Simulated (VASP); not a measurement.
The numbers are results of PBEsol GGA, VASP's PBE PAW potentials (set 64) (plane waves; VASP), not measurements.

The input files of a VASP run:

### INCAR
```
SYSTEM = ZnS
PREC = Accurate
ENCUT = 500
EDIFF = 1E-6
NELM = 100
ALGO = Normal
LREAL = .FALSE.
LASPH = .TRUE.
ISMEAR = 0
SIGMA = 0.05
GGA = PS
LMAXMIX = 4
LWAVE = .FALSE.
LCHARG = .FALSE.
IBRION = 2
ISIF = 3
NSW = 40
EDIFFG = -0.02
PSTRESS = 300
```

File POSCAR:
```
ZnS
1
    1.7407177745    -3.0150113859     0.0000000000
    1.7407177745     3.0150113859     0.0000000000
    0.0000000000     0.0000000000     5.8282478220
Zn S
2 2
Direct
  0.6666670000   0.3333330000   0.5035468672
  0.3333330000   0.6666670000   0.0035468672
  0.6666670000   0.3333330000   0.8714531328
  0.3333330000   0.6666670000   0.3714531328
```

**KPOINTS**
```
Automatic
0
Gamma
7 7 4
0 0 0
```

POTCAR, in this order: Zn S (PBE.64 set). Program: vasp_std.

What VASP printed:

File OSZICAR:
```
       N       E                     dE             d eps       ncg     rms          rms(c)
DAV:   1     0.242325179191E+03    0.24233E+03   -0.17658E+04  1056   0.210E+03
DAV:   2     0.708586025269E+01   -0.23524E+03   -0.22904E+03  1086   0.393E+02
DAV:   3    -0.144720764492E+02   -0.21558E+02   -0.21409E+02  1260   0.124E+02
DAV:   4    -0.149550042147E+02   -0.48293E+00   -0.48243E+00  1230   0.187E+01
DAV:   5    -0.149641977307E+02   -0.91935E-02   -0.91922E-02  1286   0.259E+00    0.164E+01
DAV:   6    -0.139577771561E+02    0.10064E+01   -0.28901E+00  1308   0.581E+01    0.118E+01
DAV:   7    -0.139879269047E+02   -0.30150E-01   -0.28863E+00  1062   0.117E+01    0.429E+00
DAV:   8    -0.139570767603E+02    0.30850E-01   -0.77122E-02  1454   0.237E+00    0.138E+00
DAV:   9    -0.139472449788E+02    0.98318E-02   -0.49863E-02  1346   0.236E+00    0.310E-01
DAV:  10    -0.139472092254E+02    0.35753E-04   -0.14099E-03  1350   0.549E-01    0.299E-01
DAV:  11    -0.139472921803E+02   -0.82955E-04   -0.12853E-04  1296   0.148E-01    0.134E-01
DAV:  12    -0.139472449976E+02    0.47183E-04   -0.27998E-04  1544   0.443E-01    0.113E-01
DAV:  13    -0.139472550572E+02   -0.10060E-04   -0.14390E-04  1516   0.939E-02    0.483E-02
DAV:  14    -0.139472539071E+02    0.11501E-05   -0.92082E-06  1300   0.448E-02    0.260E-02
DAV:  15    -0.139472534282E+02    0.47890E-06   -0.60065E-06  1292   0.175E-02
   1 F= -.24922296E+01 E0= -.24922296E+01  d E =-.249223E+01
```

### OUTCAR
```
------------------------ aborting loop because EDIFF is reached ----------------------------------------
  FORCE on cell =-STRESS in cart. coord.  units (eV):
  Direction    XX          YY          ZZ          XY          YZ          ZX
  --------------------------------------------------------------------------------------
  Total       11.4707160     11.4707142     11.4612312      0.0000000      0.0000000      0.0000000
  in kB      300.4109679    300.4109199    300.1625673      0.0000000      0.0000000      0.0000000
  external PRESSURE =       0.3281517 kB  Pullay stress =     300.0000000 kB
  volume of cell :       61.18
      direct lattice vectors                 reciprocal lattice vectors
     1.740717774 -3.015011386  0.000000000     0.287237832 -0.165836853  0.000000000
     1.740717774  3.015011386  0.000000000     0.287237832  0.165836853  0.000000000
     0.000000000  0.000000000  5.828247822     0.000000000  0.000000000  0.171578154
  FREE ENERGIE OF THE ION-ELECTRON SYSTEM (eV)
  ---------------------------------------------------
  free  energy   TOTEN  =       -13.9472534282 eV

  energy  without entropy=      -13.9472534282  energy(sigma->0) =      -13.94725343
  enthalpy is  TOTEN    =        -2.4922295578 eV   P V=       11.4550238704

 reached required accuracy - stopping structural energy minimisation
```
(Selected blocks of OUTCAR.)

The compound is ZnS in the wurtzite structure, the high-temperature form. It was relaxed first under an external pressure of 30 GPa. At that pressure real ZnS takes the rocksalt structure, so the wurtzite cell here is a metastable one, kept by the relaxation.
